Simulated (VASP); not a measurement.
# CdHg4Se5 (P4/mmm) in VASP: single point with PBEsol

Aim: the single point of CdHg4Se5 with PBEsol.

Everything below comes from runs of VASP 6.6.1. Logs are shortened: lines on timing, memory, paths and dates and some standing lists are left out, and cuts for length are marked.

### 1 The cell of the first run

It takes space group P4/mmm (No. 123, tetragonal). Conventional cell: a = 3.381 Å, b = 3.381 Å, c = 18.892 Å, α = 90.00°, β = 90.00°, γ = 90.00°. Cd (site symmetry 4/mmm) has 8 Se at 2.98 Å and 4 Cd at 3.38 Å and 2 Hg at 3.80 Å within 3.9 Å. Within 4.0 Å of Hg (site symmetry 4mm) lie 8 Se at 3.03 to 3.13 Å and 5 Hg at 3.38 to 3.76 Å and 1 Cd at 3.80 Å. Within 4.0 Å of Hg (site symmetry 4mm) lie 8 Se at 3.04 to 3.05 Å and 6 Hg at 3.38 to 3.76 Å. Se (site symmetry 4mm) has 4 Cd at 2.98 Å and 4 Hg at 3.13 Å and 6 Se at 3.38 to 3.89 Å within 3.9 Å. Se (site symmetry 4mm) has 8 Hg at 3.03 to 3.05 Å and 6 Se at 3.38 to 3.89 Å within 4.0 Å. Within 4.0 Å of Se (site symmetry 4/mmm) lie 8 Hg at 3.04 Å and 6 Se at 3.38 to 3.78 Å.

### 2 Single point, PBEsol

Input file INCAR:

```
SYSTEM = CdHg4Se5
ALGO = Normal ; EDIFF = 1E-6
ENCUT = 500 ; GGA = PS
GGA_COMPAT = .False. ; ISIF = 2
ISMEAR = -1 ; LASPH = .True.
LCHARG = .False. ; LREAL = .False.
LWAVE = .False. ; NBANDS = 56
NELM = 120 ; PREC = Accurate
SIGMA = 0.03
```

Input file KPOINTS:

```
k-points
0
Gamma
  6 6 2
  0 0 0
```

Input file POSCAR:

```
CdHg4Se5
1.0
    3.3805660006      0.0000000000      0.0000000000
    0.0000000000      3.3805660006      0.0000000000
    0.0000000000      0.0000000000     18.8920824207
Cd Hg Se
1 4 5
Direct
    0.5000000000      0.5000000000      0.0000000000
    0.5000000000      0.5000000000      0.2012443221
    0.5000000000      0.5000000000      0.4004945004
    0.5000000000      0.5000000000      0.5995054996
    0.5000000000      0.5000000000      0.7987556779
    0.0000000000      0.0000000000      0.9058850506
    0.0000000000      0.0000000000      0.0941149494
    0.0000000000      0.0000000000      0.2999538438
    0.0000000000      0.0000000000      0.5000000000
    0.0000000000      0.0000000000      0.7000461562
```

Potentials or basis: VASP PAW PBE potentials, release 64 (Cd, Hg, Se).

Run with:

```console
> cat potpaw_PBE.64/Cd/POTCAR potpaw_PBE.64/Hg/POTCAR potpaw_PBE.64/Se/POTCAR > POTCAR
> mpirun -np 1 vasp_std > vasp.out
```

OUTCAR:

```text
SYSTEM = CdHg4Se5
   EDIFF = 1E-6
   ENCUT = 500
   GGA = PS
   ISIF = 2
   ISMEAR = -1
   LASPH = .True.
   LREAL = .False.
   NELM = 120
   PREC = Accurate

 ion  position               nearest neighbor table
   1  0.500  0.500  0.000-   6 2.98   7 2.98   6 2.98   7 2.98   6 2.98   7 2.98   6 2.98   7 2.98
                             2 3.80   5 3.80
   2  0.500  0.500  0.201-   8 3.03   8 3.03   8 3.03   8 3.03   7 3.13   7 3.13   7 3.13   7 3.13
                             3 3.76   1 3.80
   3  0.500  0.500  0.400-   9 3.04   9 3.04   9 3.04   9 3.04   8 3.05   8 3.05   8 3.05   8 3.05
                             4 3.76   2 3.76
   4  0.500  0.500  0.600-   9 3.04   9 3.04   9 3.04   9 3.04  10 3.05  10 3.05  10 3.05  10 3.05
                             3 3.76   5 3.76
   5  0.500  0.500  0.799-  10 3.03  10 3.03  10 3.03  10 3.03   6 3.13   6 3.13   6 3.13   6 3.13
                             4 3.76   1 3.80
   6  0.000  0.000  0.906-   1 2.98   1 2.98   1 2.98   1 2.98   5 3.13   5 3.13   5 3.13   5 3.13

   7  0.000  0.000  0.094-   1 2.98   1 2.98   1 2.98   1 2.98   2 3.13   2 3.13   2 3.13   2 3.13

   8  0.000  0.000  0.300-   2 3.03   2 3.03   2 3.03   2 3.03   3 3.05   3 3.05   3 3.05   3 3.05

   9  0.000  0.000  0.500-   3 3.04   4 3.04   3 3.04   4 3.04   3 3.04   4 3.04   3 3.04   4 3.04

  10  0.000  0.000  0.700-   5 3.03   5 3.03   5 3.03   5 3.03   4 3.05   4 3.05   4 3.05   4 3.05

  LATTYP: Found a simple tetragonal cell.
 ALAT       =     3.3805660006
 C/A-ratio  =     5.5884376810

  Lattice vectors:

 A1 = (   3.3805660006,   0.0000000000,   0.0000000000)
 A2 = (   0.0000000000,   3.3805660006,   0.0000000000)
 A3 = (   0.0000000000,   0.0000000000,  18.8920824207)

Analysis of symmetry for initial positions (statically):
=====================================================================
 Subroutine PRICEL returns:
 Original cell was already a primitive cell.

 Routine SETGRP: Setting up the symmetry group for a
 simple tetragonal supercell.

 Subroutine GETGRP returns: Found 16 space group operations
 (whereof 16 operations were pure point group operations)
 out of a pool of 16 trial point group operations.

The static configuration has the point symmetry D_4h.

Analysis of symmetry for dynamics (positions and initial velocities):
=====================================================================
 Subroutine PRICEL returns:
 Original cell was already a primitive cell.

 Routine SETGRP: Setting up the symmetry group for a
 simple tetragonal supercell.

 Subroutine GETGRP returns: Found 16 space group operations
 (whereof 16 operations were pure point group operations)
 out of a pool of 16 trial point group operations.

The dynamic configuration has the point symmetry D_4h.

 Subroutine INISYM returns: Found 16 space group operations
 (whereof 16 operations are pure point group operations),
 and found     1 'primitive' translations

----------------------------------------------------------------------------------------

                                     Primitive cell

  volume of cell :     215.9030

  direct lattice vectors                    reciprocal lattice vectors
     3.380566001  0.000000000  0.000000000     0.295808453  0.000000000  0.000000000
     0.000000000  3.380566001  0.000000000     0.000000000  0.295808453  0.000000000
     0.000000000  0.000000000 18.892082421     0.000000000  0.000000000  0.052932227

  length of vectors
     3.380566001  3.380566001 18.892082421     0.295808453  0.295808453  0.052932227

  position of ions in fractional coordinates (direct lattice)
     0.500000000  0.500000000  0.000000000
     0.500000000  0.500000000  0.201244322
     0.500000000  0.500000000  0.400494500
     0.500000000  0.500000000  0.599505500
     0.500000000  0.500000000  0.798755678
     0.000000000  0.000000000  0.905885051
     0.000000000  0.000000000  0.094114949
     0.000000000  0.000000000  0.299953844
     0.000000000  0.000000000  0.500000000
     0.000000000  0.000000000  0.700046156

  ion indices of the primitive-cell ions
   primitive index   ion index
                 1           1
                 2           2
                 3           3
                 4           4
                 5           5
                 6           6
                 7           7
                 8           8
                 9           9
                10          10

----------------------------------------------------------------------------------------

 KPOINTS: k-points

Automatic generation of k-mesh.
 Grid dimensions read from file:
 generate k-points for:    6    6    2

 Generating k-lattice:

  Cartesian coordinates                     Fractional coordinates (reciprocal lattice)
     0.049301409  0.000000000  0.000000000     0.166666667  0.000000000  0.000000000
     0.000000000  0.049301409  0.000000000     0.000000000  0.166666667  0.000000000
     0.000000000  0.000000000  0.026466114     0.000000000  0.000000000  0.500000000

  Length of vectors
     0.049301409  0.049301409  0.026466114

  Shift w.r.t. Gamma in fractional coordinates (k-lattice)
     0.000000000  0.000000000  0.000000000

 Subroutine IBZKPT returns following result:
 ===========================================

 Found     20 irreducible k-points:

 Following reciprocal coordinates:
            Coordinates               Weight
  0.000000  0.000000  0.000000      1.000000
  0.166667  0.000000  0.000000      4.000000
  0.333333  0.000000  0.000000      4.000000
  0.500000  0.000000  0.000000      2.000000
  0.166667  0.166667  0.000000      4.000000
  0.333333  0.166667  0.000000      8.000000
[... 12 lines left out ...]
  0.500000  0.333333  0.500000      4.000000
  0.500000  0.500000  0.500000      1.000000
   k-points           NKPTS =     20   k-points in BZ     NKDIM =     20   number of bands    NBANDS=     56
   number of dos      NEDOS =    301   number of ions     NIONS =     10
   total plane-waves  NPLWV = 109760
   dimension x,y,z NGX =    28 NGY =   28 NGZ =  140
   dimension x,y,z NGXF=    56 NGYF=   56 NGZF=  280
   ions per type =               1   4   5
   NGX,Y,Z   is equivalent  to a cutoff of  13.77, 13.77, 12.32 a.u.
   NGXF,Y,Z  is equivalent  to a cutoff of  27.54, 27.54, 24.64 a.u.
 SYSTEM =  CdHg4Se5
   PREC   = accura    normal or accurate (medium, high low for compatibility)
   ISTART =      0    job   : 0-new  1-cont  2-samecut
   ICHARG =      2    charge: 1-file 2-atom 10-const
   ISPIN  =      1    spin polarized calculation?
   LNONCOLLINEAR =      F non collinear calculations
   LSORBIT =      F    spin-orbit coupling
   LASPH  =      T    aspherical Exc in radial PAW
   ENCUT  =  500.0 eV  36.75 Ry    6.06 a.u.   6.16  6.16 34.44*2*pi/ulx,y,z
   NELM   =    120;   NELMIN=  2; NELMDL= -5     # of ELM steps
   EDIFF  = 0.1E-05   stopping-criterion for ELM
   LREAL  =      F    real-space projection
   EDIFFG = 0.1E-04   stopping-criterion for IOM
   NSW    =      0    number of steps for IOM
   IBRION =     -1    ionic relax: 0-MD 1-quasi-New 2-CG
   NFREE  =      0    steps in history (QN), initial steepest desc. (CG)
   ISIF   =      2    stress and relaxation
   ISYM   =      2    0-nonsym 1-usesym 2-fastsym
   POTIM  = 0.5000    time-step for ionic-motion
   TEBEG  =    0.0;   TEEND  =   0.0 temperature during run
   PSTRESS=    0.0 pullay stress
   NELECT =      90.0000    total number of electrons
   NUPDOWN=      -1.0000    fix difference up-down
   EMIN   =  10.00;   EMAX   =-10.00  energy-range for DOS
   EFERMI =   0.00;   METHOD = LEGACY
   ISMEAR =    -1;   SIGMA  =   0.03  broadening in eV -4-tet -1-fermi 0-gaus
   EFERMI_NEDOS =   21; number of points for ismear=-14 and -15
   IALGO  =     38    algorithm
   IMIX   =      4    mixing-type and parameters
     AMIX     =   0.40;   BMIX     =  1.00
     AMIX_MAG =   1.60;   BMIX_MAG =  1.00
  volume/ion in A,a.u.               =      21.59       145.70
  Fermi-wavevector in a.u.,A,eV,Ry     =   1.222933  2.311009 20.348409  1.495566
  Thomas-Fermi vector in A             =   2.358062
   LORBIT       =      0    0 simple, 1 ext, 2 COOP (PROOUT), +10 PAW based schemes
   GGA     = PS    functional components
   LHFCALC =     F    Hartree Fock is set to
   AEXX    =    0.0000 exact exchange contribution
   IVDW    =     0    specifies the selected vdW correction
   LEPSILON=     F    determine dielectric tensor
   LRPA    =     F    only Hartree local field effects (RPA)
 non-spin polarized calculation
  energy-cutoff  :      500.00
  volume of cell :      215.90
 maximum number of plane-waves:      5544
 NGX is ok and might be reduce to    28
   NGX = 13   NGY = 13   NGZ = 69

 number of electron      89.9999999 magnetization

 Free energy of the ion-electron system (eV)
  ---------------------------------------------------
  ext. energy  EPLUGINS =         0.00000000
  ---------------------------------------------------
  free energy    TOTEN  =       -20.66600789 eV

  energy without entropy =      -20.64891800  energy(sigma->0) =      -20.65746294

 E-fermi :   3.5469     XC(G=0): -10.9378

 val. band max:        3.5435025575   @ k =   0.5000   0.0000   0.0000
 cond. band min:       3.5668717937   @ k =   0.1667   0.0000   0.0000
 fundamental gap:      0.0233692362
 Fermi energy:         3.5468818252

 k-point     1 :       0.0000    0.0000    0.0000
  band No.  band energies     occupation
      1     -10.4201      2.00000
      2     -10.2209      2.00000
      3     -10.1682      2.00000
      4      -9.7565      2.00000
      5      -9.7132      2.00000
      6      -5.2450      2.00000
[... 48 lines left out ...]
     55      10.3422      0.00000
     56      10.5074      0.00000

 k-point     2 :       0.1667    0.0000    0.0000
  band No.  band energies     occupation
      1     -10.1842      2.00000
      2     -10.0071      2.00000
      3      -9.9576      2.00000
      4      -9.6008      2.00000
      5      -9.5636      2.00000
      6      -5.1916      2.00000
[... 1055 lines left out ...]
  band No.  band energies     occupation
      1      -8.6535      2.00000
      2      -8.5590      2.00000
      3      -8.3340      2.00000
      4      -8.1991      2.00000
      5      -8.0169      2.00000
      6      -5.1763      2.00000
[... 48 lines left out ...]
     55       6.6906      0.00000
     56       6.8101      0.00000

------------------------ aborting loop because EDIFF is reached ----------------------------------------

  FORCE on cell =-STRESS in cart. coord.  units (eV):
  Direction    XX          YY          ZZ          XY          YZ          ZX
  --------------------------------------------------------------------------------------
  -------------------------------------------------------------------------------------
  Total        0.4353560      0.4353560      0.4988370      0.0000000     -0.0000000      0.0000000
  in kB        3.2306988      3.2306988      3.7017795      0.0000000     -0.0000000      0.0000000
  external PRESSURE =       3.3877257 kB  Pullay stress =       0.0000000 kB

 VOLUME and BASIS-vectors are now :
 -----------------------------------------------------------------------------
  energy-cutoff  :      500.00
  volume of cell :      215.90
      direct lattice vectors                 reciprocal lattice vectors
     3.380566001  0.000000000  0.000000000     0.295808453  0.000000000  0.000000000
     0.000000000  3.380566001  0.000000000     0.000000000  0.295808453  0.000000000
     0.000000000  0.000000000 18.892082421     0.000000000  0.000000000  0.052932227

 POSITION                                       TOTAL-FORCE (eV/Angst)
 -----------------------------------------------------------------------------------
      1.69028      1.69028      0.00000        -0.000000     -0.000000      0.000000
      1.69028      1.69028      3.80192         0.000000      0.000000     -0.007717
      1.69028      1.69028      7.56618         0.000000     -0.000000      0.002115
      1.69028      1.69028     11.32591        -0.000000     -0.000000     -0.002115
      1.69028      1.69028     15.09016        -0.000000      0.000000      0.007717
      0.00000      0.00000     17.11406        -0.000000     -0.000000     -0.006253
      0.00000      0.00000      1.77803        -0.000000     -0.000000      0.006253
      0.00000      0.00000      5.66675        -0.000000     -0.000000      0.002082
      0.00000      0.00000      9.44604        -0.000000     -0.000000      0.000000
      0.00000      0.00000     13.22533        -0.000000     -0.000000     -0.002082
 -----------------------------------------------------------------------------------
    total drift:                                0.000000      0.000000      0.000000

  FREE ENERGIE OF THE ION-ELECTRON SYSTEM (eV)
  ---------------------------------------------------
  free  energy   TOTEN  =       -20.6660078862 eV

  energy  without entropy=      -20.6489180006  energy(sigma->0) =      -20.65746294
```

Run time: 7.1 min. Hardware: 1 thread of Oxide Virtual Turin-like, shared host; peak memory 0.41 GiB.

Results:

* Free energy: -20.6660 eV
* Pressure: 0.3 GPa
* Largest force: 0.008 eV/Å
* Band gap on the k mesh: zero (bands 45 and 46 overlap by 1.20 eV)

Forces on the atoms (eV/Å):
```
Cd   0.000  0.000  0.000
Hg   0.000  0.000 -0.008
Hg   0.000  0.000  0.002
Hg   0.000  0.000 -0.002
Hg   0.000  0.000  0.008
Se   0.000  0.000 -0.006
Se   0.000  0.000  0.006
Se   0.000  0.000  0.002
Se   0.000  0.000  0.000
Se   0.000  0.000 -0.002
```

Caveat: the PAW data sets were made with another functional, which shifts forces and pressure a little; spin-orbit coupling is left out, which moves the levels of the heavy elements.

The gap in the log of VASP goes by the Fermi energy; the results here count the filled bands.